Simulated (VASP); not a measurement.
A 63-atom supercell of BN (zinc blende) holds Si on the N site with a neighbouring B vacancy in charge state +1. It is relaxed twice with PBE, for total moments of 1 and 3 μB, and each energy is then computed with HSE06 at the fixed PBE geometry, with the moment held. The numbers are results of HSE06 screened hybrid, VASP's PBE PAW potentials (set 64) (plane waves; VASP), not measurements. Run with PREC = Normal, LREAL = Auto, ISYM = 0, NELECT = 251.0, EDIFF = 1E-5, 400 eV cut-off, 1×1×1 Γ-centred mesh, Gaussian smearing of 0.050 eV, potentials B N Si.

The cell is charged, with a uniform compensating background. The supercell is sampled at Γ alone, which is coarse: total energies, pressure and levels can be off, energies of defects by several tenths of an eV.

Question: Which spin state lies lower, and by how much?

Answer: The state with 1 μB lies lower, by 3.22 eV.

The cell is a supercell with a defect, built from BN (zinc blende). The cell's shape and the atoms' positions come from PBE relaxations.
